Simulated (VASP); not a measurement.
These are AM05 GGA, VASP's PBE PAW potentials (set 64) (plane waves; VASP 6.6.1) values and carry that method's errors.

Input for VASP

POSCAR:
```
CoGa
2.8366450
  0.9999999988   0.0000000000   0.0000000000
  0.0000000000   0.9999999988   0.0000000000
  0.0000000000   0.0000000000   0.9999999988
Ga Co
1 1
Cartesian
  0.4999999994   0.4999999994   0.4999999994
  0.0000000000   0.0000000000   0.0000000000
```

**KPOINTS**
```
k-points along high-symmetry lines
15
Line-mode
Reciprocal
  0.000000   0.000000   0.000000 ! GAMMA
  0.000000   0.500000   0.000000 ! X

  0.000000   0.500000   0.000000 ! X
  0.500000   0.500000   0.000000 ! M

  0.500000   0.500000   0.000000 ! M
  0.000000   0.000000   0.000000 ! GAMMA

  0.000000   0.000000   0.000000 ! GAMMA
  0.500000   0.500000   0.500000 ! R

  0.500000   0.500000   0.500000 ! R
  0.000000   0.500000   0.000000 ! X

  0.500000   0.500000   0.500000 ! R
  0.500000   0.500000   0.000000 ! M
```

### INCAR
```
LASPH = .TRUE.
LREAL = .FALSE.   # projection in real space or not
SIGMA = 0.05
EDIFF = 1E-7   # SCF stop (eV)
SYSTEM = CoGa
ENCUT = 520
GGA = AM   # AM05
LCHARG = .FALSE.
ALGO = Normal   # blocked Davidson
ICHARG = 11
ISMEAR = 0
LWAVE = .FALSE.
PREC = Accurate
NELM = 100
LORBIT = 11
LMAXMIX = 4   # l cut-off of mixed one-centre charges
```

POTCAR, in this order: Ga_d Co (PBE.64 set). Program: vasp_std. Read from the step before: CHGCAR.

Output of the run:

OSZICAR:
```
       N       E                     dE             d eps       ncg     rms          rms(c)
DAV:   1     0.956155227910E+02    0.95616E+02   -0.10996E+04  2892   0.270E+03
DAV:   2    -0.566594135866E+01   -0.10128E+03   -0.98641E+02  2784   0.347E+02
DAV:   3    -0.101615652758E+02   -0.44956E+01   -0.44674E+01  3316   0.786E+01
DAV:   4    -0.102270939098E+02   -0.65529E-01   -0.65514E-01  3586   0.864E+00
DAV:   5    -0.102290078143E+02   -0.19139E-02   -0.19139E-02  3592   0.121E+00
DAV:   6    -0.102290892298E+02   -0.81416E-04   -0.81416E-04  3868   0.193E-01
DAV:   7    -0.102290903026E+02   -0.10727E-05   -0.10729E-05  3651   0.213E-02
DAV:   8    -0.102290903156E+02   -0.13041E-07   -0.12294E-07  2771   0.245E-03
   1 F= -.10229090E+02 E0= -.10227715E+02  d E =-.275054E-02
```

OUTCAR:
```
 val. band max:       10.2555077770   @ k =   0.2500   0.5000   0.0000

 cond. band min:      10.2796808770   @ k =   0.2143   0.5000   0.0000



 k-point     1 :       0.0000    0.0000    0.0000
  band No.  band energies     occupation
      1      -4.9977      2.00000
      2      -4.9977      2.00000
      3      -4.6043      2.00000
      4      -4.6043      2.00000
      5      -4.6043      2.00000
      6      -2.2412      2.00000
      7       7.4794      2.00000
      8       7.4794      2.00000
      9       9.4612      2.00000
     10       9.4612      2.00000
     11       9.4612      2.00000
     12      15.5700      0.00000
     13      15.5700      0.00000
     14      15.5700      0.00000
     15      21.5140      0.00000

 k-point     2 :       0.0000    0.0357    0.0000
  band No.  band energies     occupation
      1      -4.9968      2.00000
      2      -4.9938      2.00000
      3      -4.6057      2.00000
      4      -4.6057      2.00000
      5      -4.6040      2.00000
      6      -2.2164      2.00000
      7       7.4757      2.00000
      8       7.4821      2.00000
      9       9.4431      2.00000
     10       9.4431      2.00000
     11       9.4613      2.00000
     12      15.3591      0.00000
     13      15.6155      0.00000
     14      15.6155      0.00000
     15      21.5179      0.00000

 k-point     3 :       0.0000    0.0714    0.0000
  band No.  band energies     occupation
      1      -4.9944      2.00000
      2      -4.9825      2.00000
      3      -4.6098      2.00000
      4      -4.6098      2.00000
      5      -4.6030      2.00000
      6      -2.1415      2.00000
      7       7.4626      2.00000
      8       7.4901      2.00000
      9       9.3906      2.00000
     10       9.3906      2.00000
     11       9.4613      2.00000
     12      14.8127      0.00000
     13      15.7503      0.00000
     14      15.7503      0.00000
     15      21.5293      0.00000

...
```

The density is held fixed in this step, so its total energy and stress have no physical meaning. CoGa is a metal here: the "val. band max" and "cond. band min" lines only give the sampled levels just below and above the Fermi level on this path, and their difference is no band gap.

The compound is CoGa in the CsCl type structure. It was relaxed first. The run is not spin-polarised, so no magnetic state was tried.
